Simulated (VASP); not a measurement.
# FePt in VASP: a series of runs

The runs below take FePt through single point, with PBE.

All numbers are computed with VASP 6.6.1; they aren't measurements. Logs are shortened: lines on timing, memory, paths and dates and some standing lists are left out, and cuts for length are marked.

## (1) The cell of the first run

The cell holds a slab with vacuum, 2 atoms: a = 2.773 Å, b = 2.773 Å, c = 15.777 Å, α = 90.00°, β = 90.00°, γ = 90.00°.

## (2) Single point, PBE, collinear spin, ferromagnetic start

INCAR reads:

```
SYSTEM = FePt
PREC     = Accurate       ! precision mode
ENCUT    = 520            ! plane-wave cutoff, eV
EDIFF    = 1E-6           ! SCF threshold, eV
ISMEAR   = -1             ! smearing method
SIGMA    = 0.05           ! smearing width, eV
LREAL    = .FALSE.        ! projectors in reciprocal space
LASPH    = .TRUE.         ! aspherical terms in the spheres
NELM     = 150            ! most SCF steps
ALGO     = Normal         ! electronic algorithm
ISIF     = 2              ! what is computed and relaxed
LWAVE    = .FALSE.        ! write WAVECAR
LCHARG   = .FALSE.        ! write CHGCAR
ISPIN    = 2              ! spin polarisation
MAGMOM   = 0 2.8          ! initial moments
LORBIT   = 11             ! projections on sites
LMAXMIX  = 4              ! l up to which the mixer works
GGA      = PE             ! functional
NBANDS   = 20             ! bands
```

KPOINTS reads:

```
Automatic mesh
0
G
  14 14 1
  0 0 0
```

POSCAR reads:

```
FePt
1.0
    2.7731310000      0.0000000000      0.0000000000
    0.0000000000      2.7731310000      0.0000000000
    0.0000000000      0.0000000000     15.7774090000
Pt Fe
1 1
Direct
    0.0000000000      0.0000000000      0.4466910700
    0.5000000000      0.5000000000      0.5533089300
```

Potentials or basis: VASP PAW PBE potentials, release 64 (Pt, Fe).

On the command line:

```
$ cat potpaw_PBE.64/Pt/POTCAR potpaw_PBE.64/Fe/POTCAR > POTCAR
$ mpirun -np 1 vasp_std > vasp.out
```

OUTCAR:

```text
SYSTEM = FePt
   PREC = Accurate
   ENCUT = 520
   EDIFF = 1E-6
   ISMEAR = -1
   LREAL = .FALSE.
   LASPH = .TRUE.
   NELM = 150
   ISIF = 2
   ISPIN = 2
   LORBIT = 11
   GGA = PE

 ion  position               nearest neighbor table
   1  0.000  0.000  0.447-   2 2.58   2 2.58   2 2.58   2 2.58
   2  0.500  0.500  0.553-   1 2.58   1 2.58   1 2.58   1 2.58

  LATTYP: Found a simple tetragonal cell.
 ALAT       =     2.7731310000
 C/A-ratio  =     5.6893846703

  Lattice vectors:

 A1 = (   2.7731310000,   0.0000000000,   0.0000000000)
 A2 = (   0.0000000000,   2.7731310000,   0.0000000000)
 A3 = (   0.0000000000,   0.0000000000,  15.7774090000)

Analysis of symmetry for initial positions (statically):
=====================================================================
 Subroutine PRICEL returns:
 Original cell was already a primitive cell.

 Routine SETGRP: Setting up the symmetry group for a
 simple tetragonal supercell.

 Subroutine GETGRP returns: Found  8 space group operations
 (whereof  8 operations were pure point group operations)
 out of a pool of 16 trial point group operations.

The static configuration has the point symmetry C_4v.

Analysis of symmetry for dynamics (positions and initial velocities):
=====================================================================
 Subroutine PRICEL returns:
 Original cell was already a primitive cell.

 Routine SETGRP: Setting up the symmetry group for a
 simple tetragonal supercell.

 Subroutine GETGRP returns: Found  8 space group operations
 (whereof  8 operations were pure point group operations)
 out of a pool of 16 trial point group operations.

The dynamic configuration has the point symmetry C_4v.

Analysis of structural, dynamic, and magnetic symmetry:
=====================================================================
 Subroutine PRICEL returns:
 Original cell was already a primitive cell.

 Routine SETGRP: Setting up the symmetry group for a
 simple tetragonal supercell.

 Subroutine GETGRP returns: Found  8 space group operations
 (whereof  8 operations were pure point group operations)
 out of a pool of 16 trial point group operations.

The overall configuration has the point symmetry C_4v.

 Subroutine INISYM returns: Found  8 space group operations
 (whereof  8 operations are pure point group operations),
 and found     1 'primitive' translations

----------------------------------------------------------------------------------------

[... 108 lines left out ...]
   EFERMI_NEDOS =   21; number of points for ismear=-14 and -15
   IALGO  =     38    algorithm
   IMIX   =      4    mixing-type and parameters
     AMIX     =   0.40;   BMIX     =  1.00
     AMIX_MAG =   1.60;   BMIX_MAG =  1.00
  volume/ion in A,a.u.               =      60.67       409.40
  Fermi-wavevector in a.u.,A,eV,Ry     =   0.866643  1.637718 10.218926  0.751070
  Thomas-Fermi vector in A             =   1.985062
   LORBIT       =     11    0 simple, 1 ext, 2 COOP (PROOUT), +10 PAW based schemes
   GGA     = PE    functional components
   LHFCALC =     F    Hartree Fock is set to
   AEXX    =    0.0000 exact exchange contribution
   IVDW    =     0    specifies the selected vdW correction
   LEPSILON=     F    determine dielectric tensor
   LRPA    =     F    only Hartree local field effects (RPA)
 spin polarized calculation
  energy-cutoff  :      520.00
  volume of cell :      121.33
 maximum number of plane-waves:      3296
 NGX is ok and might be reduce to    24
   NGX = 11   NGY = 11   NGZ = 59

 number of electron      18.0000001 magnetization       3.5689661

 Free energy of the ion-electron system (eV)
  ---------------------------------------------------
  ext. energy  EPLUGINS =         0.00000000
  ---------------------------------------------------
  free energy    TOTEN  =       -12.78379825 eV

  energy without entropy =      -12.76518399  energy(sigma->0) =      -12.77449112

 E-fermi :  -1.6652     XC(G=0):  -4.2040

 val. band max:       -1.6870206605   @ k =   0.4286   0.3571   0.0000
 cond. band min:      -1.6639907569   @ k =   0.4286   0.1429   0.0000
 fundamental gap:      0.0230299036
 Fermi energy:        -1.6651547788

 spin component 1

 k-point     1 :       0.0000    0.0000    0.0000
  band No.  band energies     occupation
      1      -9.2925      1.00000
      2      -6.9894      1.00000
      3      -6.9440      1.00000
      4      -4.6373      1.00000
      5      -4.4906      1.00000
      6      -4.4906      1.00000
[... 541 lines left out ...]
     19       9.1196      0.00000
     20       9.9009      0.00000

 [... further k-points ...]

 spin component 2

 k-point     1 :       0.0000    0.0000    0.0000
  band No.  band energies     occupation
      1      -9.1348      1.00000
      2      -6.6194      1.00000
      3      -6.2937      1.00000
      4      -3.2493      1.00000
      5      -3.2493      1.00000
      6      -2.6757      1.00000
[... 541 lines left out ...]
     19       9.2318      0.00000
     20      10.5864      0.00000

 [... further k-points ...]
[... 5 lines left out ...]
  --------------------------------------------------------------------------------------
  -------------------------------------------------------------------------------------
  Total       -2.0228631     -2.0228631     -0.0513020      0.0000000      0.0000000      0.0000000
  in kB      -26.7116434    -26.7116434     -0.6774368      0.0000000      0.0000000      0.0000000
  external PRESSURE =     -18.0335746 kB  Pullay stress =       0.0000000 kB

 VOLUME and BASIS-vectors are now :
 -----------------------------------------------------------------------------
  energy-cutoff  :      520.00
  volume of cell :      121.33
      direct lattice vectors                 reciprocal lattice vectors
     2.773131000  0.000000000  0.000000000     0.360603232  0.000000000  0.000000000
     0.000000000  2.773131000  0.000000000     0.000000000  0.360603232  0.000000000
     0.000000000  0.000000000 15.777409000     0.000000000  0.000000000  0.063381763

 POSITION                                       TOTAL-FORCE (eV/Angst)
 -----------------------------------------------------------------------------------
      0.00000      0.00000      7.04763         0.000000      0.000000      0.021623
      1.38657      1.38657      8.72978         0.000000     -0.000000     -0.021623
 -----------------------------------------------------------------------------------
    total drift:                                0.000000      0.000000      0.000604

  FREE ENERGIE OF THE ION-ELECTRON SYSTEM (eV)
  ---------------------------------------------------
  free  energy   TOTEN  =       -12.7837982498 eV

  energy  without entropy=      -12.7651839902  energy(sigma->0) =      -12.77449112

 total charge

# of ion       s       p       d       tot
------------------------------------------
    1        0.706   0.428   8.078   9.213
    2        0.403   0.337   6.102   6.841
--------------------------------------------------
tot          1.109   0.765  14.180  16.054

 magnetization (x)

# of ion       s       p       d       tot
------------------------------------------
    1       -0.016  -0.010   0.403   0.376
    2        0.009   0.007   3.070   3.086
--------------------------------------------------
tot         -0.007  -0.003   3.473   3.462
```

Wall time 5 min (1 thread of Intel Xeon Platinum 8375C at 2.90GHz (Ice Lake), shared host); peak memory 0.38 GiB.

What came out:

- Free energy: -12.7838 eV
- Largest force: 0.022 eV/Å
- Net moment: 3.57 μB per cell
- Site moments: Pt +0.38; Fe +3.09 μB
- Valence electrons inside the program's atomic spheres: Pt 9.21; Fe 6.84

Forces on the atoms (eV/Å):
```
Pt   0.000  0.000  0.022
Fe   0.000  0.000 -0.022
```

Caveat: there is no dipole correction, which matters where the two faces differ; spin-orbit coupling is left out, which moves the levels of the heavy elements.

## (3) Single point, PBE, collinear spin, ferromagnetic start

This run uses another cell than the first one.

INCAR reads:

```
SYSTEM = FePt
ALGO = Normal
EDIFF = 1E-6
ENCUT = 520
GGA = PE
ISIF = 2
ISMEAR = -1
ISPIN = 2
LASPH = .TRUE.
LCHARG = .TRUE.
LELF = .TRUE.
LMAXMIX = 4
LORBIT = 11
LREAL = .FALSE.
LVHAR = .TRUE.
LWAVE = .FALSE.
MAGMOM = 0 3.1
NBANDS = 20
NELM = 150
PREC = Accurate
SIGMA = 0.05
```

KPOINTS reads:

```
k-points
0
G
  14 14 1
  0 0 0
```

POSCAR reads:

```
FePt
1.0
    2.8285936200      0.0000000000      0.0000000000
    0.0000000000      2.8285936200      0.0000000000
    0.0000000000      0.0000000000     15.7774090000
Pt Fe
1 1
Direct
    0.0000000000      0.0000000000      0.4466910700
    0.5000000000      0.5000000000      0.5533089300
```

Potentials or basis: VASP PAW PBE potentials, release 64 (Pt, Fe).

On the command line:

```
$ cat potpaw_PBE.64/Pt/POTCAR potpaw_PBE.64/Fe/POTCAR > POTCAR
$ mpirun -np 1 vasp_std > vasp.out
```

Wall time 5.5 min (1 thread of Intel Xeon Platinum 8375C at 2.90GHz (Ice Lake), shared host); peak memory 0.39 GiB.

The run converged. Its results:

* Free energy: -12.6801 eV
* Largest force: 0.434 eV/Å
* Net moment: 3.60 μB per cell
* Site moments: Pt +0.37; Fe +3.13 μB
* Valence electrons inside the program's atomic spheres: Pt 9.14; Fe 6.79

Forces in eV/Å, atoms in the order of the input:
```
Pt   0.000  0.000  0.434
Fe   0.000  0.000 -0.434
```

Levels at points of the mesh, in eV from the Fermi level:
Spin up:
```csv
k point,band 7,band 8,band 9,band 10,band 11,band 12,band 13,band 14,band 15,band 16
"(0.00, 0.00, 0.00)",-2.28,-2.27,-1.31,-0.94,-0.94,-0.42,1.87,4.54,4.89,6.75
"(0.50, 0.00, 0.00)",-2.40,-2.12,-1.17,-0.67,0.45,1.32,3.21,3.83,7.36,8.52
"(0.50, 0.50, 0.00)",-1.90,-1.29,-0.97,0.64,3.57,3.57,7.22,7.22,8.63,8.63
```
Spin down:
| k point | band 4 | band 5 | band 6 | band 7 | band 8 | band 9 | band 10 | band 11 | band 12 | band 13 |
| --- | --- | --- | --- | --- | --- | --- | --- | --- | --- | --- |
| (0.00, 0.00, 0.00) | -1.55 | -1.55 | -0.91 | -0.82 | -0.45 | 0.33 | 1.05 | 1.05 | 1.67 | 2.32 |
| (0.50, 0.00, 0.00) | -2.13 | -1.43 | -0.82 | -0.31 | -0.21 | 1.18 | 1.38 | 1.61 | 1.99 | 4.16 |
| (0.50, 0.50, 0.00) | -2.78 | 0.23 | 0.23 | 0.45 | 0.90 | 1.21 | 1.47 | 3.87 | 3.87 | 7.78 |

Caveat: there is no dipole correction, which matters where the two faces differ; spin-orbit coupling is left out, which moves the levels of the heavy elements.
